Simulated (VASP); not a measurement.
Calculation: PBEsol GGA, VASP's PBE PAW potentials (set 64) (plane waves; VASP 6.6.1).

Input for VASP

### INCAR
```
SYSTEM  =  HfS2
PREC  =  Accurate; ENCUT  =  400; LREAL  =  F
LASPH  =  T
EDIFF  =  1E-8; NELM  =  100; ALGO  =  Normal
LMAXMIX  =  6
ISMEAR  =  0; SIGMA  =  0.05
GGA  =  PS
IBRION  =  1; NSW  =  30; ISIF  =  2
EDIFFG  =  -0.001
LWAVE  =  F; LCHARG  =  F
```

### KPOINTS
```
Automatic mesh
0
Gamma
7 7 4
0 0 0
```

POSCAR:
```
HfS2
1.0
  1.7943540918  -3.1079122453   0.0000000000
  1.7943540918   3.1079122453   0.0000000000
  0.0000000000   0.0000000000   5.9074482923
Hf S
1 2
Direct
  0.0000000000   0.0000000000   1.0000000000
  0.3333330000   0.6666670000   0.2447732351
  0.6666670000   0.3333330000   0.7552267649
```

POTCAR, in this order: Hf_pv S (PBE.64 set). Program: vasp_std.

The run wrote:

OSZICAR:
```
       N       E                     dE             d eps       ncg     rms          rms(c)
DAV:   1     0.784662575414E+02    0.78466E+02   -0.97890E+03   848   0.106E+03
DAV:   2    -0.211462254489E+02   -0.99612E+02   -0.97748E+02  1092   0.231E+02
DAV:   3    -0.256227050547E+02   -0.44765E+01   -0.44690E+01  1141   0.459E+01
DAV:   4    -0.256788606499E+02   -0.56156E-01   -0.56127E-01  1150   0.592E+00
DAV:   5    -0.256799986433E+02   -0.11380E-02   -0.11379E-02  1162   0.763E-01    0.527E+01
DAV:   6    -0.241824911916E+02    0.14975E+01   -0.48274E+00  1001   0.112E+01    0.382E+01
DAV:   7    -0.241204883151E+02    0.62003E-01   -0.16956E+00  1127   0.824E+00    0.335E+00
DAV:   8    -0.240624093883E+02    0.58079E-01   -0.26781E-01  1022   0.337E+00    0.194E+00
DAV:   9    -0.240593872455E+02    0.30221E-02   -0.33055E-02  1163   0.115E+00    0.829E-01
DAV:  10    -0.240594077136E+02   -0.20468E-04   -0.28419E-03  1113   0.320E-01    0.337E-01
DAV:  11    -0.240594866790E+02   -0.78965E-04   -0.65356E-04  1106   0.153E-01    0.416E-01
DAV:  12    -0.240594290486E+02    0.57630E-04   -0.22284E-04  1085   0.844E-02    0.612E-02
DAV:  13    -0.240594304336E+02   -0.13850E-05   -0.10837E-05  1230   0.242E-02    0.514E-03
DAV:  14    -0.240594306461E+02   -0.21250E-06   -0.60084E-07  1162   0.519E-03    0.216E-03
DAV:  15    -0.240594306562E+02   -0.10099E-07   -0.61824E-08  1127   0.178E-03    0.114E-03
DAV:  16    -0.240594306690E+02   -0.12866E-07   -0.11899E-08   945   0.682E-04    0.884E-04
DAV:  17    -0.240594306741E+02   -0.50190E-08   -0.19254E-09   770   0.276E-04
   1 F= -.24059431E+02 E0= -.24059431E+02  d E =-.240594E+02
       N       E                     dE             d eps       ncg     rms          rms(c)
DAV:   1    -0.240594310987E+02   -0.42970E-06   -0.42774E-05   966   0.331E-02    0.866E-03
DAV:   2    -0.240594311950E+02   -0.96235E-07   -0.18143E-06  1141   0.816E-03    0.461E-03
DAV:   3    -0.240594311609E+02    0.34100E-07   -0.39825E-08  1099   0.134E-03    0.184E-03
DAV:   4    -0.240594311390E+02    0.21896E-07   -0.83634E-09   701   0.507E-04    0.486E-04
DAV:   5    -0.240594311335E+02    0.54383E-08   -0.77854E-10   658   0.201E-04
   2 F= -.24059431E+02 E0= -.24059431E+02  d E =-.459482E-06
       N       E                     dE             d eps       ncg     rms          rms(c)
DAV:   1    -0.240594311758E+02   -0.36876E-07   -0.19367E-05   910   0.223E-02    0.585E-03
DAV:   2    -0.240594312132E+02   -0.37353E-07   -0.85399E-07  1120   0.562E-03    0.317E-03
DAV:   3    -0.240594311924E+02    0.20829E-07   -0.17483E-08   812   0.915E-04    0.137E-03
DAV:   4    -0.240594311759E+02    0.16465E-07   -0.48165E-09   602   0.427E-04    0.239E-04
DAV:   5    -0.240594311732E+02    0.26819E-08   -0.61244E-10   553   0.183E-04
   3 F= -.24059431E+02 E0= -.24059431E+02  d E =-.396910E-07
```

**OUTCAR**
```
------------------------ aborting loop because EDIFF is reached ----------------------------------------
  FORCE on cell =-STRESS in cart. coord.  units (eV):
  Direction    XX          YY          ZZ          XY          YZ          ZX
  --------------------------------------------------------------------------------------
  Total        0.0119880      0.0119880      0.0279183      0.0000000     -0.0000000     -0.0000000
  in kB        0.2915084      0.2915084      0.6788790      0.0000000     -0.0000000     -0.0000000
  external PRESSURE =       0.4206319 kB  Pullay stress =       0.0000000 kB
  volume of cell :       65.89
      direct lattice vectors                 reciprocal lattice vectors
     1.794354092 -3.107912245  0.000000000     0.278651801 -0.160879703  0.000000000
     1.794354092  3.107912245  0.000000000     0.278651801  0.160879703  0.000000000
     0.000000000  0.000000000  5.907448292     0.000000000  0.000000000  0.169277825
  FREE ENERGIE OF THE ION-ELECTRON SYSTEM (eV)
  ---------------------------------------------------
  free  energy   TOTEN  =       -24.0594311732 eV

  energy  without entropy=      -24.0594311732  energy(sigma->0) =      -24.05943117

 reached required accuracy - stopping structural energy minimisation
```
(Selected blocks of OUTCAR.)

File CONTCAR:
```
HfS2
   1.00000000000000
     1.7943540918000001   -3.1079122453000001    0.0000000000000000
     1.7943540918000001    3.1079122453000001    0.0000000000000000
     0.0000000000000000    0.0000000000000000    5.9074482922999998
  Hf              S
     1     2
Direct
    -0.0000000000000000    0.0000000000000000    0.0000000000000000
     0.3333330000000032    0.6666669999999968    0.2448124029257760
     0.6666669999999968    0.3333330000000032    0.7551875970742240
```

Without a dispersion term in the relaxation, distances and binding between the weakly bound layers, chains or molecules are unreliable, and so is what depends on them.

The compound is HfS2 in the 1T layered structure. This run relaxes the ions in a fixed cell. Symmetry was kept, so distortions that lower it aren't found. The start is the result of an earlier pass.
